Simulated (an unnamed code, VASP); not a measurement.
## Fe (Fe wire along [111], 19 atoms a period) in two plane-wave programs

One calculation is typed for both programs; each brings its own data sets. How far apart do they land? Of the first pair: The structure shown is the start of the unnamed-code relaxation below; VASP solves that cell, so the two are compared at the walk's first step.

Main program and level: unnamed code; plane waves, with VASP 6.6.1 beside it; PBE.

**1. Set-up**

The cell holds 19 atoms: 19 Fe. Its edges and angles: a = 14.804 Å, b = 16.043 Å, c = 2.451 Å, α = 90.0°, β = 90.0°, γ = 90.0°. Vacuum lies along a and b. The structure's axis is c.

**2. The unnamed code: relaxation, PBE**

The unnamed code runs on its PAW soft_1 files.

The two programs are compared at the cell with which this relaxation starts, whose forces are those of its first step.

Contents of input.yaml:

```yaml
crystal:
  lattice:
    - [14.804, 0.0, 0.0]
    - [0.0, 16.043, 0.0]
    - [0.0, 0.0, 2.4508518927]
  atoms:
    - { symbol: Fe, position: [0.364841407, 0.283945812, 0.0], spin: 2.4 }
    - { symbol: Fe, position: [0.500015157, 0.499991937, 0.0], spin: 2.4 }
    - { symbol: Fe, position: [0.635188907, 0.283945812, 0.0], spin: 2.4 }
    - { symbol: Fe, position: [0.770362656, 0.499991937, 0.0], spin: 2.4 }
    - { symbol: Fe, position: [0.229667657, 0.644022687, 0.333333333], spin: 2.4 }
    - { symbol: Fe, position: [0.364841407, 0.427976562, 0.333333333], spin: 2.4 }
    - { symbol: Fe, position: [0.500015157, 0.211930437, 0.333333333], spin: 2.4 }
    - { symbol: Fe, position: [0.500015157, 0.644022687, 0.333333333], spin: 2.4 }
    - { symbol: Fe, position: [0.635188907, 0.427976562, 0.333333333], spin: 2.4 }
    - { symbol: Fe, position: [0.770362656, 0.644022687, 0.333333333], spin: 2.4 }
    - { symbol: Fe, position: [0.229667657, 0.355961187, 0.666666667], spin: 2.4 }
    - { symbol: Fe, position: [0.364841407, 0.572007312, 0.666666667], spin: 2.4 }
    - { symbol: Fe, position: [0.500015157, 0.355961187, 0.666666667], spin: 2.4 }
    - { symbol: Fe, position: [0.500015157, 0.788053437, 0.666666667], spin: 2.4 }
    - { symbol: Fe, position: [0.635188907, 0.572007312, 0.666666667], spin: 2.4 }
    - { symbol: Fe, position: [0.770362656, 0.355961187, 0.666666667], spin: 2.4 }
    - { symbol: Fe, position: [0.229667657, 0.499991937, 0.0], spin: 2.4 }
    - { symbol: Fe, position: [0.364841407, 0.716038062, 0.0], spin: 2.4 }
    - { symbol: Fe, position: [0.635188907, 0.716038062, 0.0], spin: 2.4 }
magnetization:
  spin_polarized: true
kpoints:
  mp_grid: { grid: [1, 1, 33] }
scf:
  occupations: { method: fermi_dirac, width: 0.05 }
hamiltonian:
  xc: pbe
  pseudopotentials: { kind: paw, paw: { folder: soft_1 } }
relax:
  cell: { fix: [a, b, alpha, beta, gamma] }
  max_steps: 45
  f_tol: 0.03
```

Started as:

```console
$ dft run input.yaml --threads 4 --pin off --max-ram 16384MiB --backend cpu --events-out ev --progress --plain --runs-dir out
```

Numbers of over 12 decimals in the logs are rounded to 6 here.

The log of the run:

```text
Engine: dft, aarch64-unknown-linux-gnu
Pseudopotentials: kind: paw
Pseudopotential: Fe, paw, valence charge 16, recommended cutoff 420 eV (normal), soft_1/Fe.paw
Functional definition: PBE
  parameter kappa = 0.804
  parameter beta = 0.066725
  exchange = pbe_x(kappa = kappa, mu = beta*pi^2/3)
  correlation = pbe_c(beta = beta)
Crystal: 19 atoms, lattice volume = 582.079 Å³
Basis set: ecut = 420 eV, 11277 PW (Γ), exchange–correlation on 200×216×36 points (8 copies of the dense FFT grid, shifted against one another)
Bands: 210, of which v1, the nominal top of the filled ones, is band 152 counted from 1 (151 counted from 0)
Symmetry: 4 space group operations
Space group: P2/m (ITA 10), of the structure as read, at distance tolerance 8.3e-5 Å
Magnetic group: BNS 10.42 (UNI 49), of the structure as read, at distance tolerance 8.3e-5 Å
k-points: 17 of 33
Non-local potential: Fe, projectors of the file, l = 0: 3, l = 1: 2, l = 2: 3, l = 3: 1
PAW form: soft (Blöchl's): semilocal exchange-correlation on the pseudo side does not see the compensation charge
PAW one-centre angular grid: Fe, 590 points (default); XC on 64 Gauss nodes
Initial density: superposition of atomic densities (neutral atoms: chi_scale 0, normalization atom)
Starting moments: Σ|m| = 45.6 μB on 19 of 19 sites
Initial wavefunctions: pseudopotential atomic-orbital guess
Functional: x = pbe(κ = 0.804, μ = 0.219515), c = pbe(β = 0.066725)
SCF iter   1: F=—  HF=-85110.180417 eV  |F-HF|=—  |Δ(HF+E_count)|=         —  Δρ=4.55e-2 (↑1.71e-2 ↓4.55e-2)  dr2=5.79e1  dr2_m=3.41e0  M=46.441 μB ∫|m|=46.799 μB  β_m=0.30  ethr=3.10e-3  ⟨swp⟩=7.8  Hψ=31806  notcnv=0  defer=441
Mixer restart at iter 1: flushing history
preconditioner: auto → LDOS  [metal: Δε(μ)=0.005 eV  Ē_g=6.036 eV  σ=0.050 eV  W_gap=0.02  n_scr=114 (ndim 8)  ℏωp=19.0 eV  f_vac=0.511  D(μ)=30.77/eV (n_scr^D=286)]
spin=Collinear: LDOS preconditioning applied to the charge; magnetization (m = ρ↑ − ρ↓) channel mixes plain (no charge-response kernel on spin).
SCF iter   2: F=—  HF=-85103.385306 eV  |F-HF|=—  |Δ(HF+E_count)|=    6.80e0  Δρ=2.78e-2 (↑2.78e-2 ↓2.32e-2)  dr2=9.20e0  dr2_m=2.87e0  M=47.533 μB ∫|m|=48.150 μB  β_m=0.36  ethr=3.10e-3  ⟨swp⟩=3.1  Hψ=13270  notcnv=0  defer=896
SCF iter   3: F=—  HF=-85110.597989 eV  |F-HF|=—  |Δ(HF+E_count)|=    7.21e0  Δρ=1.54e-2 (↑1.35e-2 ↓1.54e-2)  dr2=7.97e-1  dr2_m=1.04e0  M=47.638 μB ∫|m|=48.571 μB  β_m=0.46  ethr=3.03e-3  ⟨swp⟩=2.9  Hψ=11604  notcnv=0  defer=899
SCF iter   4: F=—  HF=-85114.651693 eV  |F-HF|=—  |Δ(HF+E_count)|=    4.05e0  Δρ=1.11e-2 (↑1.11e-2 ↓6.91e-3)  dr2=2.39e-1  dr2_m=4.06e-1  M=48.532 μB ∫|m|=49.856 μB  β_m=0.73  ethr=2.62e-4  ⟨swp⟩=3.3  Hψ=12876  notcnv=0  defer=902
SCF iter   5: F=—  HF=-85115.959800 eV  |F-HF|=—  |Δ(HF+E_count)|=         —  Δρ=7.10e-3 (↑7.10e-3 ↓5.69e-3)  dr2=5.46e-1  dr2_m=1.58e-1  M=50.466 μB ∫|m|=52.217 μB  β_m=0.73  ethr=7.85e-5  ⟨swp⟩=3.1  Hψ=15213  notcnv=0  defer=923
SCF iter   6: F=—  HF=-85115.821152 eV  |F-HF|=—  |Δ(HF+E_count)|=   1.39e-1  Δρ=3.91e-3 (↑3.91e-3 ↓2.26e-3)  dr2=1.07e-1  dr2_m=2.84e-2  M=50.480 μB ∫|m|=52.377 μB  β_m=0.66  ethr=7.85e-5  ⟨swp⟩=2.3  Hψ=13539  notcnv=0  defer=926
SCF iter   7: F=—  HF=-85115.906695 eV  |F-HF|=—  |Δ(HF+E_count)|=   8.55e-2  Δρ=2.10e-3 (↑2.10e-3 ↓8.34e-4)  dr2=1.65e-2  dr2_m=8.30e-3  M=50.496 μB ∫|m|=52.307 μB  β_m=0.57  ethr=3.52e-5  ⟨swp⟩=2.1  Hψ=13540  notcnv=0  defer=921
SCF iter   8: F=—  HF=-85115.899918 eV  |F-HF|=—  |Δ(HF+E_count)|=   6.78e-3  Δρ=8.28e-4 (↑5.57e-4 ↓8.28e-4)  dr2=2.38e-3  dr2_m=2.09e-3  M=50.512 μB ∫|m|=52.333 μB  β_m=0.72  ethr=5.43e-6  ⟨swp⟩=3.7  Hψ=16322  notcnv=0  defer=921
SCF iter   9: F=—  HF=-85115.903047 eV  |F-HF|=—  |Δ(HF+E_count)|=   3.13e-3  Δρ=3.00e-4 (↑3.00e-4 ↓1.93e-4)  dr2=1.72e-3  dr2_m=4.85e-5  M=50.550 μB ∫|m|=52.379 μB  β_m=0.65  ethr=7.82e-7  ⟨swp⟩=2.6  Hψ=13146  notcnv=0  defer=921
[...]
SCF iter  12: F=—  HF=-85115.902810 eV  |F-HF|=—  |Δ(HF+E_count)|=   2.36e-5  Δρ=2.30e-5 (↑2.30e-5 ↓1.73e-5)  dr2=4.66e-6  dr2_m=1.03e-6  M=50.567 μB ∫|m|=52.398 μB  β_m=0.77  ethr=5.92e-9  ⟨swp⟩=3.1  Hψ=14358  notcnv=0  defer=921
SCF iter  13: F=—  HF=-85115.902810 eV  |F-HF|=—  |Δ(HF+E_count)|=   2.40e-7  Δρ=9.63e-6 (↑9.63e-6 ↓7.43e-6)  dr2=1.23e-6  dr2_m=1.22e-7  M=50.566 μB ∫|m|=52.397 μB  β_m=0.70  ethr=1.53e-9  ⟨swp⟩=2.0  Hψ=11425  notcnv=0  defer=921
[...]
SCF 4 converged in 9 iterations: F = -85116.037352 eV  dr2 = 1.05e-7
  greatest PAW one-centre occupation: 1.001 electrons in one spin orbital (limit 2), on the Fe atom at site 10 (counted from 0), in its partial waves of l = 1
relax step   4: F+E_penalty+E_count = -85116.03735152 eV  Δ(F+E_penalty+E_count) = -1.287e-3 eV  max|allowed force component| = 1.863e-3 eV/Å  Δτ_max = 0.0079 Å  P = -0.014 GPa  Ω = 582.147 Å³  energy of the carried Pulay correction = -3.596e-5 eV  fix = [a, b, alpha, beta, gamma]  reactions: a -0.026, b +0.016 GPa; alpha +0.003 GPa/rad  (9 SCF iters, dr2 threshold 1.82e-7 eV, accepted)
Initial wavefunctions: pseudopotential atomic-orbital guess (no wavefunctions were taken with the density)
[...]
SCF iter   5: F=—  HF=-85116.037390 eV  |F-HF|=—  |Δ(HF+E_count)|=   1.28e-6  Δρ=2.04e-7 (↑2.04e-7 ↓1.71e-7)  dr2=2.24e-10  dr2_m=1.53e-10  M=50.388 μB ∫|m|=52.147 μB  β_m=0.83  ethr=1.00e-12  ⟨swp⟩=3.1  Hψ=11713  notcnv=0
SCF iter   6: F=—  HF=-85116.037390 eV  |F-HF|=—  |Δ(HF+E_count)|=   1.67e-8  Δρ=8.15e-8 (↑6.94e-8 ↓8.15e-8)  dr2=5.66e-11  dr2_m=1.61e-11  M=50.388 μB ∫|m|=52.147 μB  β_m=0.86  ethr=1.00e-12  ⟨swp⟩=2.1  Hψ=8548  notcnv=0
SCF iter   7: F=-85116.037390 eV  HF=-85116.037390 eV  |F-HF|=3.06e-10  |Δ(HF+E_count)|=  2.04e-10  Δρ=1.09e-7 (↑1.09e-7 ↓7.05e-8)  dr2=1.59e-10  dr2_m=4.68e-12  M=50.388 μB ∫|m|=52.147 μB  ethr=1.00e-12  ⟨swp⟩=3.3  Hψ=22663  notcnv=0
SCF 5 converged in 7 iterations: F = -85116.037390 eV  dr2 = 1.59e-10
relax step   5: F+E_penalty+E_count = -85116.03739021 eV  Δ(F+E_penalty+E_count) = -3.869e-5 eV  max|allowed force component| = 1.900e-3 eV/Å  Δτ_max = 0.0000 Å  P = -0.013 GPa  Ω = 582.147 Å³  fix = [a, b, alpha, beta, gamma]  reactions: a -0.027, b +0.017 GPa; alpha +0.003 GPa/rad  stress off target by 3.02e-2 GPa on what of the cell is left free  SCF on the basis re-selected at this cell (its energy is not comparable with the rows above)  (7 SCF iters)
basis re-selected at this cell: Δ(F+E_penalty+E_count) = -3.869e-5 eV, ΔP = +0.000 GPa vs the last step (what re-selecting the basis moved, of the pressure what is left beyond the Pulay correction that the steps carried, after the strain that the cell walked since its last selection, with what the two solves' SCF thresholds leave and, on support functions, any second-order correction that the steps lacked; it is no m [...]
SCF converged after 7 iterations
Magnetization: 50.3877 μB (177.1938 up, 126.8062 down)
Absolute magnetization: 52.1504 μB (∫|ρ↑−ρ↓|, with the PAW one-centre terms)
Spin contamination: 0.8432 ħ² per cell (⟨S²⟩ above its minimum at these occupations)
Per-site moments (μB) at R_I (Å): [(2.695928, 1.011095), (2.284613, 1.008460), (2.695928, 1.011095), (2.696250, 1.011095), (2.704228, 0.976398), (2.430279, 0.976398), (2.703595, 0.976076), (2.431680, 0.976076), (2.430279, 0.976398), (2.704228, 0.976398), (2.704228, 0.976398), (2.430279, 0.976398), (2.431680, 0.976076), (2.703595, 0.976076), (2.430279, 0.976398), (2.704228, 0.976398), (2.696250, 1.011095), (2.695928, 1.011095), (2.695928, 1.011095)]
Free energy (F): -85116.037390 eV
Harris-Foulkes:  -85116.037390 eV  (|F-HF|=3.06e-10)
Internal energy: -85115.877606 eV  (E = F + TS)
E sigma→0 (E₀):  -85115.957498 eV
Entropy (-TS):   -0.159784 eV (-8.410 meV/atom)
Fermi energy:    4.370854 eV
--- Per-component energies (eV) ---
  E_band       = -8310.698545
  E_kinetic    = 6261.482979
  E_local      = -265050.461495  (includes V_loc(G=0)·N_el)
  E_nonlocal   = 5553.373435
  E_hartree    = 126917.445302
  E_xc         = -2079.678824
  E_vxc        = -2669.426618  (∫ρ·V_xc dr)
  E_paw        = -26293.500506  (= ΣΔE_a)
  E_vpaw       = -6240.541616  (= ΣTr[D̂ρ^β])
  E_aug_tail   = -0.019606  (compensation charges beyond the density's cutoff)
  E_ewald      = 69575.481109
  E_smearing   = -0.159784  (= −TS)
  E_closure    = 0.000000  (closes the sum)
  Σ components = -85116.037390   (vs F -85116.037390, Δ=0.00e0)
--- Forces (eV/Å), atoms counted from 1 ---
  atom   1  Fe    -0.00016814    -0.00090316    -0.00009048
  atom   2  Fe     0.00000000     0.00000000     0.00000000
  atom   3  Fe     0.00016814    -0.00090316    -0.00009048
  atom   4  Fe     0.00073660    -0.00000000     0.00000000
  atom   5  Fe    -0.00154853     0.00106689     0.00133602
  atom   6  Fe     0.00160237     0.00163551     0.00069320
  atom   7  Fe     0.00000000    -0.00182901     0.00122383
  atom   8  Fe     0.00000000    -0.00190050     0.00037413
  atom   9  Fe    -0.00160237     0.00163551     0.00069320
  atom  10  Fe     0.00154853     0.00106689     0.00133602
  atom  11  Fe    -0.00154853    -0.00106689    -0.00133602
  atom  12  Fe     0.00160237    -0.00163551    -0.00069320
  atom  13  Fe     0.00000000     0.00190050    -0.00037413
  atom  14  Fe     0.00000000     0.00182901    -0.00122383
  atom  15  Fe    -0.00160237    -0.00163551    -0.00069320
  atom  16  Fe     0.00154853    -0.00106689    -0.00133602
  atom  17  Fe    -0.00073660     0.00000000    -0.00000000
  atom  18  Fe    -0.00016814     0.00090316     0.00009048
  atom  19  Fe     0.00016814     0.00090316     0.00009048
  max |Σ_I F_I| component: 2.17e-19 eV/Å
--- Stress (GPa, compression-positive) ---
       -0.026878       0.000000      -0.000000
        0.000000       0.016895      -0.002811
       -0.000000      -0.002811      -0.030177
  P = ⅓ Tr σ = -0.0134 GPa (-0.134 kbar)
--- Relaxed structure (4 steps of the walk, 4 accepted, 1 SCFs on fresh bases) ---
  F+E_penalty+E_count = -85116.03739021 eV   max|allowed force component| = 1.900e-3 eV/Å   (the final SCF, on the basis selected at the relaxed cell)
  cell:  # Å, volume = 582.1471 Å³
    - [14.804, 0.0, 0.0]
    - [0.0, 16.043, 0]
    - [0.0, 0, 2.451140]
  atoms:
    - { symbol: Fe, position: [0.364031, 0.282896, -0.000668521] }
    - { symbol: Fe, position: [0.500015, 0.5, 0] }
    - { symbol: Fe, position: [0.635999, 0.282896, -0.000668521] }
    - { symbol: Fe, position: [0.772020, 0.5, 0] }
    - { symbol: Fe, position: [0.233171, 0.642004, 0.371383] }
    - { symbol: Fe, position: [0.364682, 0.427998, 0.325721] }
    - { symbol: Fe, position: [0.500015, 0.216013, 0.369623] }
    - { symbol: Fe, position: [0.500015, 0.643987, 0.326575] }
    - { symbol: Fe, position: [0.635348, 0.427998, 0.325721] }
    - { symbol: Fe, position: [0.766859, 0.642004, 0.371383] }
    - { symbol: Fe, position: [0.233171, 0.357996, 0.628617] }
    - { symbol: Fe, position: [0.364682, 0.572002, 0.674279] }
    - { symbol: Fe, position: [0.500015, 0.356013, 0.673425] }
    - { symbol: Fe, position: [0.500015, 0.783987, 0.630377] }
    - { symbol: Fe, position: [0.635348, 0.572002, 0.674279] }
    - { symbol: Fe, position: [0.766859, 0.357996, 0.628617] }
    - { symbol: Fe, position: [0.228011, 0.5, 0] }
    - { symbol: Fe, position: [0.364031, 0.717104, 0.000668521] }
    - { symbol: Fe, position: [0.635999, 0.717104, 0.000668521] }
```

The job ended after 14 min (4 threads of Arm Neoverse V2, shared host; peak memory 4.3 GiB).

Reading the cycles: dr2 is the Hartree energy of the density residual (eV), the measure of convergence; HF is the Harris–Foulkes estimate of the energy, which meets the free energy F at convergence.

[end of part 1 of 3]

[Lines on the potential files, build, host, timing and source positions are cut from VASP's logs without a mark.]

[Logs are printed without paths, hosts, clocks, repeated set-up lines and the standing remarks that a program may print on its own settings, such as how far it seeks lower states.]

[Hosts, paths, dates, database ids (printed as entryN), source tags and the programs' standing remarks are cut or masked in the printed files.]

[VASP runs that did not converge can be left out without a line of their own.]
